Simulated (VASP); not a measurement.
OSZICAR of a VASP run on Al$_{2}$HgS$_{4}$ (space group I-4):

File OSZICAR:
```
       N       E                     dE             d eps       ncg     rms          rms(c)
DAV:   1     0.177726900889E+03    0.17773E+03   -0.13544E+04  1800   0.924E+02
DAV:   2    -0.227501180920E+02   -0.20048E+03   -0.19731E+03  2312   0.230E+02
DAV:   3    -0.354304668808E+02   -0.12680E+02   -0.12648E+02  2243   0.625E+01
DAV:   4    -0.356273621703E+02   -0.19690E+00   -0.19665E+00  2327   0.846E+00
DAV:   5    -0.356319306078E+02   -0.45684E-02   -0.45669E-02  2334   0.122E+00    0.130E+01
DAV:   6    -0.338584729777E+02    0.17735E+01   -0.39212E+00  2613   0.255E+01    0.104E+01
DAV:   7    -0.337928344188E+02    0.65639E-01   -0.21705E+00  2255   0.823E+00    0.541E+00
DAV:   8    -0.337669658316E+02    0.25869E-01   -0.39577E-01  2121   0.607E+00    0.119E+00
DAV:   9    -0.337570347110E+02    0.99311E-02   -0.57924E-02  2240   0.287E+00    0.378E-01
DAV:  10    -0.337573565936E+02   -0.32188E-03   -0.72696E-03  2027   0.494E-01    0.234E-01
DAV:  11    -0.337569430163E+02    0.41358E-03   -0.13486E-03  2352   0.372E-01    0.107E-01
DAV:  12    -0.337569344501E+02    0.85662E-05   -0.38030E-04  2108   0.141E-01    0.348E-02
DAV:  13    -0.337569407046E+02   -0.62545E-05   -0.32058E-05  2312   0.349E-02    0.215E-02
DAV:  14    -0.337569380086E+02    0.26960E-05   -0.65746E-06  2119   0.231E-02    0.107E-02
DAV:  15    -0.337569375824E+02    0.42616E-06   -0.35480E-06  1909   0.154E-02
   1 F= -.33756938E+02 E0= -.33756938E+02  d E =-.114471E-11
```

Problem. Which electronic solver shows in the log?

Solution. It is blocked Davidson (ALGO = Normal, or the opening steps of other solvers). The INCAR had ALGO = Normal.

Problem. Can the final energy be trusted as converged?

Solution. The calculation finished and met its thresholds. It stopped with EDIFF = 1E-6, NELM = 100 (LDA (Ceperley-Alder, Perdew-Zunger), plane waves, VASP's LDA PAW potentials (set 64)).

The structure comes from a computed database's Al2HgS4 entry; how it stands against other phases isn't given here. The cell was not relaxed at this level. The run is one of a series of settings (GGA removed, POTCAR Al Hg S (LDA.64 set) against the base run), some of them coarse on purpose.
